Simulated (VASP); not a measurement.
Data:

```
CELL_PARAMETERS angstrom
      4.17879     0.00000     0.00000
      0.00000     4.17879     0.00000
      0.00000     0.00000     4.17879
ATOMIC_POSITIONS crystal
  Tl 0.00000 0.00000 0.00000
  Cl 0.50000 0.50000 0.50000
```

All values below come from PBE GGA with D3 dispersion (zero damping), VASP's PBE PAW potentials (set 64) (plane waves; VASP). Settings: 520 eV cut-off, 7×7×7 Γ-centred mesh, Gaussian smearing of 0.050 eV, potentials Tl_d Cl.

### Question
Give the stress tensor in GPa (positive for a compressed cell).

### Answer

```
-2.63   0.00   0.00
 0.00  -2.63   0.00
 0.00   0.00  -2.63
```
The pressure is its mean diagonal, -2.63 GPa.

The compound is TlCl in the CsCl type structure. This cell is one point of a volume scan, at 1.06 of the reference volume.
